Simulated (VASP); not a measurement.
# PbCl4 (P4/mmm) in VASP: single point with PBE

Aim: the single point of PbCl4 with PBE.

All numbers are computed with VASP 6.6.1; they aren't measurements. Logs are shortened: lines on timing, memory, paths and dates and some standing lists are left out, and cuts for length are marked.

**1. The cell of the first run**

It takes space group P4/mmm (No. 123, tetragonal). The conventional cell has a = 4.591 Å, b = 4.591 Å, c = 7.634 Å, α = 90.00°, β = 90.00°, γ = 90.00°. Within 3.8 Å of Pb (site symmetry 4/mmm) lie 8 Cl at 2.88 Å. Cl (site symmetry 2mm) has 2 Pb at 2.88 Å and 5 Cl at 3.25 to 3.49 Å within 3.8 Å.

**2. Single point, PBE (atoms taken out)**

Contents of INCAR:

```
SYSTEM = PbCl4
ALGO = Normal ; EDIFF = 1E-6
ENCUT = 520 ; GGA = PE
ISIF = 2 ; ISMEAR = 0
LASPH = .True. ; LCHARG = .False.
LREAL = .False. ; LWAVE = .False.
NBANDS = 29 ; NELM = 100
PREC = Accurate ; SIGMA = 0.1
```

Contents of KPOINTS:

```
k-points
0
Gamma
  8 8 6
  0 0 0
```

Contents of POSCAR:

```
PbCl4
1.0
    4.5913350395      0.0000000000      0.0000000000
    0.0000000000      4.5913350395      0.0000000000
    0.0000000000      0.0000000000      7.6341887375
Pb Cl
1 4
Direct
    0.0000000000      0.0000000000      0.0000000000
    0.5000000000      0.0000000000      0.2288400265
    0.0000000000      0.5000000000      0.7711599735
    0.5000000000      0.0000000000      0.7711599735
    0.0000000000      0.5000000000      0.2288400265
```

Potentials or basis: VASP PAW PBE potentials, release 64 (Pb_d, Cl).

Started as:

```
$ cat potpaw_PBE.64/Pb_d/POTCAR potpaw_PBE.64/Cl/POTCAR > POTCAR
$ mpirun -np 1 vasp_std > vasp.out
```

OUTCAR:

```text
SYSTEM = PbCl4
   EDIFF = 1E-6
   ENCUT = 520
   GGA = PE
   ISIF = 2
   ISMEAR = 0
   LASPH = .True.
   LREAL = .False.
   NELM = 100
   PREC = Accurate

 ion  position               nearest neighbor table
   1  0.000  0.000  0.000-   2 2.88   3 2.88   4 2.88   5 2.88   3 2.88   5 2.88   2 2.88   4 2.88

   2  0.500  0.000  0.229-   1 2.88   1 2.88
   3  0.000  0.500  0.771-   1 2.88   1 2.88
   4  0.500  0.000  0.771-   1 2.88   1 2.88
   5  0.000  0.500  0.229-   1 2.88   1 2.88

  LATTYP: Found a simple tetragonal cell.
 ALAT       =     4.5913350395
 C/A-ratio  =     1.6627383260

  Lattice vectors:

 A1 = (   4.5913350395,   0.0000000000,   0.0000000000)
 A2 = (   0.0000000000,   4.5913350395,   0.0000000000)
 A3 = (   0.0000000000,   0.0000000000,   7.6341887375)

Analysis of symmetry for initial positions (statically):
=====================================================================
 Subroutine PRICEL returns:
 Original cell was already a primitive cell.

 Routine SETGRP: Setting up the symmetry group for a
 simple tetragonal supercell.

 Subroutine GETGRP returns: Found 16 space group operations
 (whereof 16 operations were pure point group operations)
 out of a pool of 16 trial point group operations.

The static configuration has the point symmetry D_4h.

Analysis of symmetry for dynamics (positions and initial velocities):
=====================================================================
 Subroutine PRICEL returns:
 Original cell was already a primitive cell.

 Routine SETGRP: Setting up the symmetry group for a
 simple tetragonal supercell.

 Subroutine GETGRP returns: Found 16 space group operations
 (whereof 16 operations were pure point group operations)
 out of a pool of 16 trial point group operations.

The dynamic configuration has the point symmetry D_4h.

 Subroutine INISYM returns: Found 16 space group operations
 (whereof 16 operations are pure point group operations),
 and found     1 'primitive' translations

----------------------------------------------------------------------------------------

                                     Primitive cell

  volume of cell :     160.9314

  direct lattice vectors                    reciprocal lattice vectors
     4.591335039  0.000000000  0.000000000     0.217801574  0.000000000  0.000000000
     0.000000000  4.591335039  0.000000000     0.000000000  0.217801574  0.000000000
     0.000000000  0.000000000  7.634188737     0.000000000  0.000000000  0.130989688

  length of vectors
     4.591335039  4.591335039  7.634188737     0.217801574  0.217801574  0.130989688

  position of ions in fractional coordinates (direct lattice)
     0.000000000  0.000000000  0.000000000
     0.500000000  0.000000000  0.228840027
     0.000000000  0.500000000  0.771159973
     0.500000000  0.000000000  0.771159973
     0.000000000  0.500000000  0.228840027

  ion indices of the primitive-cell ions
   primitive index   ion index
                 1           1
                 2           2
                 3           3
                 4           4
                 5           5

----------------------------------------------------------------------------------------

 KPOINTS: k-points

Automatic generation of k-mesh.
 Grid dimensions read from file:
 generate k-points for:    8    8    6

 Generating k-lattice:

  Cartesian coordinates                     Fractional coordinates (reciprocal lattice)
     0.027225197  0.000000000  0.000000000     0.125000000  0.000000000  0.000000000
     0.000000000  0.027225197  0.000000000     0.000000000  0.125000000  0.000000000
     0.000000000  0.000000000  0.021831615     0.000000000  0.000000000  0.166666667

  Length of vectors
     0.027225197  0.027225197  0.021831615

  Shift w.r.t. Gamma in fractional coordinates (k-lattice)
     0.000000000  0.000000000  0.000000000

 Subroutine IBZKPT returns following result:
 ===========================================

 Found     60 irreducible k-points:

 Following reciprocal coordinates:
            Coordinates               Weight
  0.000000  0.000000  0.000000      1.000000
  0.125000  0.000000  0.000000      4.000000
  0.250000  0.000000  0.000000      4.000000
  0.375000  0.000000  0.000000      4.000000
  0.500000  0.000000  0.000000      2.000000
  0.125000  0.125000  0.000000      4.000000
[... 16 lines left out ...]
  0.375000  0.125000  0.166667     16.000000
  0.500000  0.125000  0.166667      8.000000
 [... further k-points ...]
   k-points           NKPTS =     60   k-points in BZ     NKDIM =     60   number of bands    NBANDS=     29
   number of dos      NEDOS =    301   number of ions     NIONS =      5
   total plane-waves  NPLWV =  77760
   dimension x,y,z NGX =    36 NGY =   36 NGZ =   60
   dimension x,y,z NGXF=    72 NGYF=   72 NGZF=  120
   ions per type =               1   4
   NGX,Y,Z   is equivalent  to a cutoff of  13.04, 13.04, 13.07 a.u.
   NGXF,Y,Z  is equivalent  to a cutoff of  26.07, 26.07, 26.13 a.u.
 SYSTEM =  PbCl4
   PREC   = accura    normal or accurate (medium, high low for compatibility)
   ISTART =      0    job   : 0-new  1-cont  2-samecut
   ICHARG =      2    charge: 1-file 2-atom 10-const
   ISPIN  =      1    spin polarized calculation?
   LNONCOLLINEAR =      F non collinear calculations
   LSORBIT =      F    spin-orbit coupling
   LASPH  =      T    aspherical Exc in radial PAW
   ENCUT  =  520.0 eV  38.22 Ry    6.18 a.u.   8.54  8.54 14.19*2*pi/ulx,y,z
   NELM   =    100;   NELMIN=  2; NELMDL= -5     # of ELM steps
   EDIFF  = 0.1E-05   stopping-criterion for ELM
   LREAL  =      F    real-space projection
   EDIFFG = 0.1E-04   stopping-criterion for IOM
   NSW    =      0    number of steps for IOM
   IBRION =     -1    ionic relax: 0-MD 1-quasi-New 2-CG
   NFREE  =      0    steps in history (QN), initial steepest desc. (CG)
   ISIF   =      2    stress and relaxation
   ISYM   =      2    0-nonsym 1-usesym 2-fastsym
   POTIM  = 0.5000    time-step for ionic-motion
   TEBEG  =    0.0;   TEEND  =   0.0 temperature during run
   PSTRESS=    0.0 pullay stress
   NELECT =      42.0000    total number of electrons
   NUPDOWN=      -1.0000    fix difference up-down
   EMIN   =  10.00;   EMAX   =-10.00  energy-range for DOS
   EFERMI =   0.00;   METHOD = LEGACY
   ISMEAR =     0;   SIGMA  =   0.10  broadening in eV -4-tet -1-fermi 0-gaus
   EFERMI_NEDOS =   21; number of points for ismear=-14 and -15
   IALGO  =     38    algorithm
   IMIX   =      4    mixing-type and parameters
     AMIX     =   0.40;   BMIX     =  1.00
     AMIX_MAG =   1.60;   BMIX_MAG =  1.00
  volume/ion in A,a.u.               =      32.19       217.20
  Fermi-wavevector in a.u.,A,eV,Ry     =   1.046191  1.977014 14.891788  1.094516
  Thomas-Fermi vector in A             =   2.181019
   LORBIT       =      0    0 simple, 1 ext, 2 COOP (PROOUT), +10 PAW based schemes
   GGA     = PE    functional components
   LHFCALC =     F    Hartree Fock is set to
   AEXX    =    0.0000 exact exchange contribution
   IVDW    =     0    specifies the selected vdW correction
   LEPSILON=     F    determine dielectric tensor
   LRPA    =     F    only Hartree local field effects (RPA)
 non-spin polarized calculation
 Gauss-broadening in eV      SIGMA  =   0.10
  energy-cutoff  :      520.00
  volume of cell :      160.93
 maximum number of plane-waves:      4375
 NGX is ok and might be reduce to    36
   NGX = 17   NGY = 17   NGZ = 29

 number of electron      42.0000007 magnetization

 Free energy of the ion-electron system (eV)
  ---------------------------------------------------
  ext. energy  EPLUGINS =         0.00000000
  ---------------------------------------------------
  free energy    TOTEN  =       -12.61506013 eV

  energy without entropy =      -12.57595652  energy(sigma->0) =      -12.59550832

 E-fermi :  -0.3724     XC(G=0):  -7.6504

 val. band max:       -0.3875494531   @ k =   0.2500   0.2500   0.5000
 cond. band min:      -0.3648786234   @ k =   0.3750   0.2500   0.3333
 fundamental gap:      0.0226708297
 Fermi energy:        -0.3723750332

 k-point     1 :       0.0000    0.0000    0.0000
  band No.  band energies     occupation
      1     -16.0558      2.00000
      2     -15.9499      2.00000
      3     -15.9499      2.00000
      4     -15.9252      2.00000
      5     -15.9191      2.00000
      6     -14.4955      2.00000
[... 21 lines left out ...]
     28       9.1035      0.00000
     29       9.3587      0.00000

 k-point     2 :       0.1250    0.0000    0.0000
  band No.  band energies     occupation
      1     -16.0481      2.00000
      2     -15.9676      2.00000
      3     -15.9497      2.00000
      4     -15.9244      2.00000
      5     -15.9199      2.00000
      6     -14.4502      2.00000
[... 21 lines left out ...]
     28       9.3482      0.00000
     29       9.5206      0.00000

 k-point     3 :       0.2500    0.0000    0.0000
  band No.  band energies     occupation
      1     -16.0298      2.00000
      2     -16.0081      2.00000
      3     -15.9494      2.00000
      4     -15.9224      2.00000
      5     -15.9218      2.00000
      6     -14.3174      2.00000
[... 21 lines left out ...]
     28       9.5301      0.00000
     29       9.9936      0.00000

 k-point     4 :       0.3750    0.0000    0.0000
  band No.  band energies     occupation
      1     -16.0460      2.00000
      2     -16.0122      2.00000
      3     -15.9490      2.00000
      4     -15.9238      2.00000
      5     -15.9202      2.00000
      6     -14.1099      2.00000
[... 597 lines left out ...]
     28       9.4425      0.00000
     29       9.9544      0.00000

 k-point    23 :       0.3750    0.1250    0.1667
  band No.  band energies     occupation
      1     -16.0458      2.00000
      2     -16.0018      2.00000
      3     -15.9661      2.00000
      4     -15.9246      2.00000
      5     -15.9195      2.00000
      6     -14.0815      2.00000
[... 21 lines left out ...]
     28       8.8161      0.00000
     29      10.1119      0.00000

 k-point    24 :       0.5000    0.1250    0.1667
  band No.  band energies     occupation
      1     -16.0608      2.00000
      2     -15.9942      2.00000
      3     -15.9659      2.00000
      4     -15.9254      2.00000
      5     -15.9185      2.00000
      6     -13.8589      2.00000
[... 21 lines left out ...]
     28       9.0389      0.00000
     29       9.7395      0.00000

 [... further k-points ...]
[... 5 lines left out ...]
  --------------------------------------------------------------------------------------
  -------------------------------------------------------------------------------------
  Total       -0.0645207     -0.0645207     -0.0171110      0.0000000      0.0000000     -0.0000000
  in kB       -0.6423456     -0.6423456     -0.1703513      0.0000000      0.0000000     -0.0000000
  external PRESSURE =      -0.4850142 kB  Pullay stress =       0.0000000 kB

 VOLUME and BASIS-vectors are now :
 -----------------------------------------------------------------------------
  energy-cutoff  :      520.00
  volume of cell :      160.93
      direct lattice vectors                 reciprocal lattice vectors
     4.591335039  0.000000000  0.000000000     0.217801574  0.000000000  0.000000000
     0.000000000  4.591335039  0.000000000     0.000000000  0.217801574  0.000000000
     0.000000000  0.000000000  7.634188737     0.000000000  0.000000000  0.130989688

 POSITION                                       TOTAL-FORCE (eV/Angst)
 -----------------------------------------------------------------------------------
      0.00000      0.00000      0.00000         0.000000      0.000000     -0.000000
      2.29567      0.00000      1.74701         0.000000      0.000000      0.002838
      0.00000      2.29567      5.88718        -0.000000     -0.000000     -0.002838
      2.29567      0.00000      5.88718        -0.000000      0.000000     -0.002838
      0.00000      2.29567      1.74701         0.000000     -0.000000      0.002838
 -----------------------------------------------------------------------------------
    total drift:                                0.000000      0.000000     -0.000000

  FREE ENERGIE OF THE ION-ELECTRON SYSTEM (eV)
  ---------------------------------------------------
  free  energy   TOTEN  =       -12.6150601335 eV

  energy  without entropy=      -12.5759565151  energy(sigma->0) =      -12.59550832
```

Wall time 2.2 min (1 thread of Intel Xeon 6975P-C (Granite Rapids), shared host); peak memory 0.39 GiB.

What came out:

- Free energy: -12.6151 eV
- Pressure: 0.0 GPa
- Band gap on the k mesh: zero (bands 21 and 22 overlap by 0.47 eV)

Forces on the atoms (eV/Å):
```
Pb   0.000  0.000  0.000
Cl   0.000  0.000  0.003
Cl   0.000  0.000 -0.003
Cl   0.000  0.000 -0.003
Cl   0.000  0.000  0.003
```

Caveat: the cell differs from its parent crystal (atoms taken out); spin-orbit coupling is left out, which moves the levels of the heavy elements; this functional lacks dispersion, which binds layers or chains, so the pressure and a relaxed spacing across them are unreliable.

The gap in the log of VASP goes by the Fermi energy; the results here count the filled bands.